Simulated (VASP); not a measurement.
Level of theory: PBE GGA, VASP's PBE PAW potentials (set 64) (plane waves; VASP).

VASP ran on this input.

File KPOINTS:
```
Regular mesh
0
G
  14 14 14
```

POSCAR:
```
VN
2.9133420
  0.0000000000   0.7071068819   0.7071068819
  0.7071068819   0.0000000000   0.7071068819
  0.7071068819   0.7071068819   0.0000000000
V N
1 1
Cart
  0.0000000000   0.0000000000   0.0000000000
  0.7071068819   0.7071068819   0.7071068819
```

INCAR:
```
ALGO=Normal
EDIFF=1E-7
ENCUT=600
GGA=PE
ISIF=2
ISMEAR=1
LASPH=.True.
LCHARG=.False.
LMAXMIX=4
LREAL=.False.
LWAVE=.False.
NELM=100
PREC=Accurate
SIGMA=0.1
SYSTEM=VN
```

POTCAR, in this order: V_sv N (PBE.64 set). Program: vasp_std.

What VASP printed:

**OSZICAR**
```
       N       E                     dE             d eps       ncg     rms          rms(c)
DAV:   1     0.157623492876E+03    0.15762E+03   -0.10863E+04  2712   0.174E+03
DAV:   2    -0.160197792560E+02   -0.17364E+03   -0.16816E+03  2924   0.450E+02
DAV:   3    -0.245091754547E+02   -0.84894E+01   -0.83572E+01  3010   0.101E+02
DAV:   4    -0.246532508648E+02   -0.14408E+00   -0.14360E+00  3039   0.121E+01
DAV:   5    -0.246552885344E+02   -0.20377E-02   -0.20332E-02  3045   0.123E+00    0.300E+01
DAV:   6    -0.204548076705E+02    0.42005E+01   -0.32538E+01  3439   0.739E+01    0.986E+00
DAV:   7    -0.194515877614E+02    0.10032E+01   -0.85702E+00  3126   0.375E+01    0.978E+00
DAV:   8    -0.193181771513E+02    0.13341E+00   -0.80959E-01  2905   0.137E+01    0.125E+00
DAV:   9    -0.193015209493E+02    0.16656E-01   -0.49694E-02  2872   0.340E+00    0.357E-01
DAV:  10    -0.193004438638E+02    0.10771E-02   -0.47062E-03  3032   0.905E-01    0.342E-01
DAV:  11    -0.193001344568E+02    0.30941E-03   -0.24663E-03  2729   0.684E-01    0.165E-01
DAV:  12    -0.193000808307E+02    0.53626E-04   -0.27050E-04  2729   0.242E-01    0.177E-02
DAV:  13    -0.193000834743E+02   -0.26436E-05   -0.63910E-06  3039   0.268E-02    0.151E-02
DAV:  14    -0.193000827185E+02    0.75584E-06   -0.23323E-06  2749   0.196E-02    0.109E-03
DAV:  15    -0.193000827439E+02   -0.25440E-07   -0.42825E-08  1372   0.301E-03
   1 F= -.19300083E+02 E0= -.19300130E+02  d E =0.142570E-03
```

OUTCAR:
```
------------------------ aborting loop because EDIFF is reached ----------------------------------------
  FORCE on cell =-STRESS in cart. coord.  units (eV):
  Direction    XX          YY          ZZ          XY          YZ          ZX
  --------------------------------------------------------------------------------------
  Total       -0.0185727     -0.0185727     -0.0185727     -0.0000000      0.0000000      0.0000000
  in kB       -1.7018642     -1.7018642     -1.7018642     -0.0000000      0.0000000      0.0000000
  external PRESSURE =      -1.7018642 kB  Pullay stress =       0.0000000 kB
  volume of cell :       17.48
      direct lattice vectors                 reciprocal lattice vectors
     0.000000000  2.060044177  2.060044177    -0.242713242  0.242713242  0.242713242
     2.060044177  0.000000000  2.060044177     0.242713242 -0.242713242  0.242713242
     2.060044177  2.060044177  0.000000000     0.242713242  0.242713242 -0.242713242
  FREE ENERGIE OF THE ION-ELECTRON SYSTEM (eV)
  ---------------------------------------------------
  free  energy   TOTEN  =       -19.3000827439 eV

  energy  without entropy=      -19.3002253141  energy(sigma->0) =      -19.30013027
```
(Selected blocks of OUTCAR.)

The compound is VN in the rock salt structure, which distorts at low temperature. It was relaxed first. The run is not spin-polarised, so no magnetic state was tried. VASP warned that the highest band is occupied, so more bands are needed.
